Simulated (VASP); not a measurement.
## GaF: relaxation of cell and atoms with vdW-DF2

Crystal: GaF.

```
CELL_PARAMETERS angstrom
0.00000 2.57696 2.57696
2.57696 0.00000 2.57696
2.57696 2.57696 0.00000
ATOMIC_POSITIONS crystal
Ga 0.25000 0.25000 0.25000
F 0.00000 0.00000 0.00000
```

The cell was built by a generator and needn't be a form met in nature.

```yaml
Program: VASP 6.6.1
Task: relaxation of cell and atoms
Functional: vdW-DF2
Potentials_or_basis: VASP PAW PBE potentials, release 64 (Ga_d, F)
Cutoff: 600 eV
k_mesh: 9 × 9 × 9
Occupations: fermi-dirac, width 0.05 eV
Spin: no spin polarisation
Further_INCAR_settings: ALGO = Normal; EDIFF = 1e-07; IBRION = 2; EDIFFG = -0.02; NSW = 40; ISIF = 3
```

The relaxed volume is 23.81 Å³/atom, the relaxed cell is a = 4.069 Å, b = 4.069 Å, c = 4.069 Å, α = 60.00°, β = 60.00°, γ = 60.00° and the space group after relaxing (to 0.05 Å) is F-43m (No. 216). The energy gained by relaxing is 299.0 meV/atom. The ionic steps are 4 and the pressure after relaxing is 0.0 GPa. The band gap on the k mesh is 2.66 eV, indirect (least direct gap 2.69 eV).

Step by step:
| step | energy change (eV) | largest force (eV/Å) | pressure (GPa) | volume (Å³) |
| --- | --- | --- | --- | --- |
| 1 | 0.0000 | 0.0000 | 18.58 | 34.23 |
| 2 | -0.5832 | 0.0000 | 1.94 | 45.03 |
| 3 | -0.5930 | 0.0000 | -1.02 | 49.15 |
| 4 | -0.5981 | 0.0000 | -0.04 | 47.62 |

Final structure:
```xyz
2
Lattice="0.0000 2.8769 2.8769 2.8769 0.0000 2.8769 2.8769 2.8769 0.0000" Properties=species:S:1:pos:R:3 pbc="T T T"
Ga    1.4385    1.4385    1.4385
F     0.0000    0.0000    0.0000
```

Levels at points of the mesh, in eV from the valence-band top:
| k point | band 6 | band 7 | band 8 | band 9 | band 10 | band 11 | band 12 | band 13 | band 14 |
| --- | --- | --- | --- | --- | --- | --- | --- | --- | --- |
| (0.00, 0.00, 0.00) | -13.15 | -3.77 | -2.86 | -2.86 | -2.86 | 6.58 | 6.58 | 6.58 | 9.82 |

Wall time 4.1 min on 1 thread of Intel(R) Xeon(R) Platinum 8259CL CPU @ 2.50GHz (Skylake/Cascade Lake) (shared host), peak memory 0.36 GiB.

Caveat: the volume moved by over 15 % at a fixed basis, so the end points are rough; the PAW data sets were made with another functional, which shifts forces and pressure a little; an odd mesh through Γ misses points on the zone boundary, where band edges often lie.
